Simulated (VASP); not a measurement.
Calculation: PBE GGA with D3 dispersion (zero damping), VASP's PBE PAW potentials (set 64) (plane waves; VASP).

The input files of a VASP run:

File POSCAR:
```
MgSe
1
    0.0000000000     2.6723084134     2.6723084134
    2.6723084134     0.0000000000     2.6723084134
    2.6723084134     2.6723084134     0.0000000000
Mg Se
1 1
Direct
  0.0000000000   1.0000000000   0.0000000000
  0.5000000000   0.5000000000   0.5000000000
```

KPOINTS:
```
Automatic mesh
0
Gamma
8 8 8
0 0 0
```

**INCAR**
```
# general
SYSTEM =MgSe
PREC   =Accurate
ENCUT  =520
LREAL  =.FALSE.
LASPH  =.TRUE.

# electronic loop
EDIFF  =1E-7
NELM   =100
ALGO   =Normal
LMAXMIX=4

# smearing
ISMEAR =0
SIGMA  =0.05

# functional
GGA    =PE
IVDW   =11

# ions
ISIF   =2

# output
LWAVE  =.FALSE.
LCHARG =.FALSE.
```

POTCAR, in this order: Mg Se (PBE.64 set). Program: vasp_std.

Output of the run:

**OSZICAR**
```
       N       E                     dE             d eps       ncg     rms          rms(c)
DAV:   1     0.241589610472E+02    0.24159E+02   -0.35448E+03   480   0.800E+02
DAV:   2    -0.669102419254E+01   -0.30850E+02   -0.28732E+02   600   0.100E+02
DAV:   3    -0.769920486184E+01   -0.10082E+01   -0.10082E+01   544   0.247E+01
DAV:   4    -0.770265542811E+01   -0.34506E-02   -0.34506E-02   728   0.162E+00
DAV:   5    -0.770265788109E+01   -0.24530E-05   -0.24530E-05   552   0.327E-02    0.310E+00
DAV:   6    -0.746503583881E+01    0.23762E+00   -0.47764E-01   464   0.334E+00    0.201E+00
DAV:   7    -0.742412777185E+01    0.40908E-01   -0.22162E-01   584   0.242E+00    0.968E-01
DAV:   8    -0.742405915133E+01    0.68621E-04   -0.79445E-03   528   0.664E-01    0.203E-01
DAV:   9    -0.742403743427E+01    0.21717E-04   -0.96204E-05   656   0.796E-02    0.114E-01
DAV:  10    -0.742405699270E+01   -0.19558E-04   -0.11419E-04   600   0.638E-02    0.269E-02
DAV:  11    -0.742405251431E+01    0.44784E-05   -0.19113E-05   552   0.219E-02    0.921E-03
DAV:  12    -0.742405268705E+01   -0.17274E-06   -0.17646E-06   656   0.791E-03    0.212E-03
DAV:  13    -0.742405263514E+01    0.51909E-07   -0.46261E-08   320   0.144E-03
   1 F= -.80156683E+01 E0= -.80156683E+01  d E =-.222147E-11
```

### OUTCAR
```
------------------------ aborting loop because EDIFF is reached ----------------------------------------
 Edisp (eV)   -0.59162
  FORCE on cell =-STRESS in cart. coord.  units (eV):
  Direction    XX          YY          ZZ          XY          YZ          ZX
  --------------------------------------------------------------------------------------
  Total       1.11840     1.11840     1.11840     0.00000     0.00000     0.00000
  in kB      46.94791    46.94791    46.94791     0.00000     0.00000     0.00000
  external pressure =       46.95 kB  Pullay stress =        0.00 kB
  volume of cell :       38.17
      direct lattice vectors                 reciprocal lattice vectors
     0.000000000  2.672308413  2.672308413    -0.187104152  0.187104152  0.187104152
     2.672308413  0.000000000  2.672308413     0.187104152 -0.187104152  0.187104152
     2.672308413  2.672308413  0.000000000     0.187104152  0.187104152 -0.187104152
 POSITION                                       TOTAL-FORCE (eV/Angst)
 -----------------------------------------------------------------------------------
      0.00000      0.00000      0.00000         0.000000     -0.000000     -0.000000
      2.67231      2.67231      2.67231        -0.000000      0.000000      0.000000
 -----------------------------------------------------------------------------------
    total drift:                                0.000000      0.000000      0.000000
  FREE ENERGIE OF THE ION-ELECTRON SYSTEM (eV)
  ---------------------------------------------------
  free  energy   TOTEN  =        -8.0156683311 eV

  energy  without entropy=       -8.0156683311  energy(sigma->0) =       -8.01566833
```
(Selected blocks of OUTCAR.)

The compound is MgSe in the rock salt structure. This cell is one point of a volume scan, at 0.94 of the reference volume.
